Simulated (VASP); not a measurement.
A convergence study with VASP on SiC (wurtzite): one setting is varied, all else stays as given below, so the limit is that of these other settings. ε∞ is the independent-particle value.

```
CSi
1.0
    1.54000    -2.66736     0.00000
    1.54000     2.66736     0.00000
    0.00000     0.00000     5.05000
Si C
2 2
Direct
  0.66667   0.33333   0.50000
  0.33333   0.66667   0.00000
  0.66667   0.33333   0.87500
  0.33333   0.66667   0.37500
```

Calculation: LDA (Ceperley-Alder, Perdew-Zunger), VASP's LDA PAW potentials (set 64) (plane waves; VASP 6.6.1). The tightest run used: 700 eV cut-off, 7×7×4 Γ-centred mesh, Gaussian smearing of 0.050 eV, potentials Si C.

```json
[
 {"setting": "NBANDS = 9", "mean ε∞": "3.58", "bands": "9"},
 {"setting": "NBANDS = 10", "mean ε∞": "5.07", "bands": "10"},
 {"setting": "NBANDS = 12", "mean ε∞": "6.58", "bands": "12"},
 {"setting": "NBANDS = 16", "mean ε∞": "7.32", "bands": "16"}
]
```

Q: These are the cheaper rows. Estimate the results at NBANDS = 136, and how far the last row shown lies from them.

A: 
```json
[
 {"quantity": "mean ε∞", "tightest run": "7.53", "last row shown is off by": "-0.21"}
]
```

The compound is SiC in the wurtzite structure, the rare 2H polytype. The cell was not relaxed at this level.
